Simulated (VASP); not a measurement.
OSZICAR of a VASP run on ZnSe (zinc blende):

**OSZICAR**
```
       N       E                     dE             d eps       ncg     rms          rms(c)
DAV:   1     0.783925993512E+02    0.78393E+02   -0.78277E+03  2600   0.132E+03
DAV:   2    -0.138836129774E+01   -0.79781E+02   -0.76467E+02  2895   0.248E+02
DAV:   3    -0.625375187763E+01   -0.48654E+01   -0.48469E+01  3090   0.638E+01
DAV:   4    -0.629733129688E+01   -0.43579E-01   -0.43568E-01  2935   0.660E+00
DAV:   5    -0.629758054510E+01   -0.24925E-03   -0.24924E-03  3090   0.462E-01    0.471E+00
DAV:   6    -0.601942640924E+01    0.27815E+00   -0.70320E-01  3878   0.286E+01    0.357E+00
DAV:   7    -0.600208887559E+01    0.17338E-01   -0.18994E-01  2815   0.438E+00    0.150E+00
DAV:   8    -0.600222933919E+01   -0.14046E-03   -0.42811E-03  3164   0.665E-01    0.464E-01
DAV:   9    -0.600249761707E+01   -0.26828E-03   -0.11402E-03  2870   0.290E-01    0.702E-02
DAV:  10    -0.600258550311E+01   -0.87886E-04   -0.12961E-04  2983   0.111E-01    0.171E-02
DAV:  11    -0.600260076297E+01   -0.15260E-04   -0.27368E-05  2875   0.447E-02    0.552E-03
DAV:  12    -0.600260209331E+01   -0.13303E-05   -0.31768E-06  3115   0.200E-02    0.405E-03
DAV:  13    -0.600260214508E+01   -0.51773E-07   -0.68740E-07  1890   0.101E-02
   1 F= -.60026021E+01 E0= -.60026021E+01  d E =-.119955E-10
```

Question: Which electronic solver shows in the log?

Answer: It is blocked Davidson (ALGO = Normal, or the opening steps of other solvers). The INCAR had ALGO = Normal.

Question: Can the final energy be trusted as converged?

Answer: The calculation finished and met its thresholds. It stopped with EDIFF = 1E-6, NELM = 100 (PBE GGA, plane waves, VASP's PBE PAW potentials (set 64)).

The compound is ZnSe in a distorted zinc blende structure: the cell is strained from cubic to face-centred orthorhombic, and atoms are displaced from their ideal sites. Neither was relaxed, so the energy is not that of ideal zinc blende.
